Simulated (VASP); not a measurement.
# Gd2CCl2 (P-3m1) in VASP: electric field gradients with LDA

Aim: the electric field gradients of Gd2CCl2 with LDA.

All numbers are computed with VASP 6.6.1; they aren't measurements. Logs are shortened: lines on timing, memory, paths and dates and some standing lists are left out, and cuts for length are marked.

### Step 1. The cell of the first run

It takes space group P-3m1 (No. 164, trigonal). Conventional cell: a = 3.696 Å, b = 3.696 Å, c = 9.808 Å, α = 90.00°, β = 90.00°, γ = 120.00°. Within 3.3 Å of Gd (site symmetry 3m) lie 3 C at 2.53 Å and 3 Cl at 2.74 Å. C (site symmetry -3m) has 6 Gd at 2.53 Å within 3.3 Å. Cl (site symmetry 3m) has 3 Gd at 2.74 Å within 3.6 Å.

### Step 2. Electric field gradients, LDA, collinear spin, ferromagnetic start

INCAR reads:

```
SYSTEM = Gd2CCl2
ALGO = Normal ; EDIFF = 1E-8
ENCUT = 520 ; GGA = CA
ISIF = 2 ; ISMEAR = -1
ISPIN = 2 ; LASPH = .TRUE.
LCHARG = .FALSE. ; LEFG = .TRUE.
LMAXMIX = 6 ; LORBIT = 11
LREAL = .FALSE. ; LWAVE = .FALSE.
MAGMOM = 7 7 0 0 0 ; NBANDS = 39
NELM = 150 ; PREC = Accurate
SIGMA = 0.05
```

KPOINTS reads:

```
k-points
0
G
  10 10 4
  0 0 0
```

POSCAR reads:

```
Gd2CCl2
1.0
    3.6957650511      0.0000000000      0.0000000000
   -1.8478825256      3.2006264207      0.0000000000
    0.0000000000      0.0000000000      9.8081697075
Gd C Cl
2 1 2
Direct
    0.3333333333      0.6666666667      0.3618951611
    0.6666666667      0.3333333333      0.6381048389
    0.0000000000      0.0000000000      0.5000000000
    0.3333333333      0.6666666667      0.8127821712
    0.6666666667      0.3333333333      0.1872178288
```

Potentials or basis: VASP PAW PBE potentials, release 64 (Gd, C, Cl).

Started as:

```console
$ cat potpaw_PBE.64/Gd/POTCAR potpaw_PBE.64/C/POTCAR potpaw_PBE.64/Cl/POTCAR > POTCAR
$ mpirun -np 1 vasp_std > vasp.out
```

OUTCAR:

```text
SYSTEM = Gd2CCl2
   EDIFF = 1E-8
   ENCUT = 520
   GGA = CA
   ISIF = 2
   ISMEAR = -1
   ISPIN = 2
   LASPH = .TRUE.
   LORBIT = 11
   LREAL = .FALSE.
   NELM = 150
   PREC = Accurate

 ion  position               nearest neighbor table
   1  0.333  0.667  0.362-   3 2.53   3 2.53   3 2.53   5 2.74   5 2.74   5 2.74   2 3.45   2 3.45
                             2 3.45
   2  0.667  0.333  0.638-   3 2.53   3 2.53   3 2.53   4 2.74   4 2.74   4 2.74   1 3.45   1 3.45
                             1 3.45
   3  0.000  0.000  0.500-   1 2.53   2 2.53   2 2.53   1 2.53   2 2.53   1 2.53
   4  0.333  0.667  0.813-   2 2.74   2 2.74   2 2.74
   5  0.667  0.333  0.187-   1 2.74   1 2.74   1 2.74

  LATTYP: Found a hexagonal cell.
 ALAT       =     3.6957650511
 C/A-ratio  =     2.6538942741

  Lattice vectors:

 A1 = (   3.6957650511,   0.0000000000,   0.0000000000)
 A2 = (  -1.8478825256,   3.2006264207,   0.0000000000)
 A3 = (   0.0000000000,   0.0000000000,   9.8081697075)

Analysis of symmetry for initial positions (statically):
=====================================================================
 Subroutine PRICEL returns:
 Original cell was already a primitive cell.

 Routine SETGRP: Setting up the symmetry group for a
 hexagonal supercell.

 Subroutine GETGRP returns: Found 12 space group operations
 (whereof 12 operations were pure point group operations)
 out of a pool of 24 trial point group operations.

The static configuration has the point symmetry D_3d.

Analysis of symmetry for dynamics (positions and initial velocities):
=====================================================================
 Subroutine PRICEL returns:
 Original cell was already a primitive cell.

 Routine SETGRP: Setting up the symmetry group for a
 hexagonal supercell.

 Subroutine GETGRP returns: Found 12 space group operations
 (whereof 12 operations were pure point group operations)
 out of a pool of 24 trial point group operations.

[... 2203 lines left out ...]
  -------------------------------------------------------------------------------------
  Total       -0.3841874     -0.3841874     -0.3506500      0.0000000     -0.0000000     -0.0000000
  in kB       -5.3055009     -5.3055009     -4.8423607      0.0000000     -0.0000000     -0.0000000
  external PRESSURE =      -5.1511208 kB  Pullay stress =       0.0000000 kB

 VOLUME and BASIS-vectors are now :
 -----------------------------------------------------------------------------
  energy-cutoff  :      520.00
  volume of cell :      116.02
      direct lattice vectors                 reciprocal lattice vectors
     3.695765051  0.000000000  0.000000000     0.270579971  0.156219419  0.000000000
    -1.847882526  3.200626421  0.000000000     0.000000000  0.312438838  0.000000000
     0.000000000  0.000000000  9.808169707     0.000000000  0.000000000  0.101955822

 POSITION                                       TOTAL-FORCE (eV/Angst)
 -----------------------------------------------------------------------------------
     -0.00000      2.13375      3.54953         0.000000     -0.000000     -0.018515
      1.84788      1.06688      6.25864        -0.000000      0.000000      0.018515
      0.00000      0.00000      4.90408        -0.000000      0.000000      0.000000
     -0.00000      2.13375      7.97191        -0.000000      0.000000      0.032710
      1.84788      1.06688      1.83626        -0.000000     -0.000000     -0.032710
 -----------------------------------------------------------------------------------
    total drift:                               -0.000000     -0.000000      0.000000

  FREE ENERGIE OF THE ION-ELECTRON SYSTEM (eV)
  ---------------------------------------------------
  free  energy   TOTEN  =       -45.6058656084 eV

  energy  without entropy=      -45.6052021369  energy(sigma->0) =      -45.60553387

 Electric field gradients (V/A^2)
---------------------------------------------------------------------
 ion       V_xx      V_yy      V_zz      V_xy      V_xz      V_yz
---------------------------------------------------------------------
   1      -6.239    -6.241    12.480    -0.002     0.000    -0.000
   2      -6.239    -6.241    12.480    -0.002     0.000    -0.000
   3      -0.073    -0.073     0.146    -0.000    -0.000     0.000
   4      -1.564    -1.565     3.129    -0.001    -0.000     0.000
   5      -1.564    -1.565     3.129    -0.001    -0.000     0.000
---------------------------------------------------------------------

 Electric field gradients after diagonalization (V/A^2)
 (convention: |V_zz| > |V_xx| > |V_yy|)
----------------------------------------------------------------------
 ion       V_xx      V_yy      V_zz     asymmetry (V_yy - V_xx)/ V_zz
----------------------------------------------------------------------
   1      -6.243    -6.237    12.480       0.000
   2      -6.243    -6.237    12.480       0.000
   3      -0.073    -0.073     0.146       0.007
   4      -1.565    -1.564     3.129       0.000
   5      -1.565    -1.564     3.129       0.000
----------------------------------------------------------------------

           NMR quadrupolar parameters

 Cq : quadrupolar parameter    Cq=e*Q*V_zz/h
 eta: asymmetry parameters     (V_yy - V_xx)/ V_zz
 Q  : nuclear electric quadrupole moment in mb (millibarn)
----------------------------------------------------------------------
 ion       Cq(MHz)       eta       Q (mb)
----------------------------------------------------------------------
   1       0.030       0.000       1.000
   2       0.030       0.000       1.000
   3       0.000       0.007       1.000
   4       0.008       0.000       1.000
   5       0.008       0.000       1.000
----------------------------------------------------------------------

 total charge

# of ion       s       p       d       f       tot
--------------------------------------------------
    1        2.033   5.616   0.547   7.018  15.214
    2        2.033   5.616   0.547   7.018  15.214
    3        0.859   1.417   0.000   0.000   2.276
    4        1.583   3.508   0.000   0.000   5.091
    5        1.583   3.508   0.000   0.000   5.091
--------------------------------------------------
tot          8.091  19.666   1.093  14.035  42.885

 magnetization (x)

# of ion       s       p       d       f       tot
--------------------------------------------------
    1       -0.002  -0.058   0.075   6.779   6.794
    2       -0.002  -0.058   0.075   6.779   6.794
    3       -0.010  -0.049   0.000   0.000  -0.059
    4       -0.001  -0.006   0.000   0.000  -0.007
    5       -0.001  -0.006   0.000   0.000  -0.007
--------------------------------------------------
tot         -0.016  -0.177   0.150  13.558  13.516
```

stdout:

```text
POSCAR found type information on POSCAR GdC Cl
 POSCAR found :  3 types and       5 ions
 scaLAPACK will be used
 -----------------------------------------------------------------------------
|                                                                             |
|                                                                             |
|     You enforced a specific xc type in the INCAR file but a different       |
|     I HOPE YOU KNOW WHAT YOU ARE DOING!                                     |
|                                                                             |
 -----------------------------------------------------------------------------

 LDA part: xc-table for (Slater(with rela. corr.)+CA(PZ))
 , standard interpolation
 POSCAR, INCAR and KPOINTS ok, starting setup
 FFT: planning ... GRIDC
 FFT: planning ... GRID_SOFT
 FFT: planning ... GRID
 WAVECAR not read
 entering main loop
ion   1

ion   2

ion   3

ion   4

ion   5
```

Wall time 33 min (1 thread of Intel Xeon 6975P-C (Granite Rapids), shared host); peak memory 0.46 GiB.

What came out:

| Quantity | Value |
| --- | --- |
| Free energy | -45.6059 eV |
| Pressure | -0.5 GPa |
| Largest force | 0.033 eV/Å |
| Band gap on the k mesh | 0.36 eV, indirect (least direct gap 0.38 eV) |
| Net moment | 14.00 μB per cell |
| Site moments | Gd +6.79; C -0.06; Cl -0.01 μB |
| Valence electrons inside the program's atomic spheres | Gd 15.21; C 2.28; Cl 5.09 |

Forces on the atoms (eV/Å):
```
Gd   0.000  0.000 -0.019
Gd   0.000  0.000  0.019
C    0.000  0.000  0.000
Cl   0.000  0.000  0.033
Cl   0.000  0.000 -0.033
```

Electric field gradients, principal values (V/Å²):
| atom | least | middle | greatest (by size) |
| --- | --- | --- | --- |
| 1 Gd | -6.237 | -6.243 | 12.480 |
| 2 Gd | -6.237 | -6.243 | 12.480 |
| 3 C | -0.073 | -0.073 | 0.146 |
| 4 Cl | -1.564 | -1.565 | 3.129 |
| 5 Cl | -1.564 | -1.565 | 3.129 |

Caveat: without QUAD_EFG the Cq values of the log hold for a quadrupole moment of 1 mb, not for the nuclei; the PAW data sets were made with another functional, which shifts forces and pressure a little; spin-orbit coupling is left out, which moves the levels of the heavy elements; without U or exact exchange the f levels are misplaced, which can shift volumes.
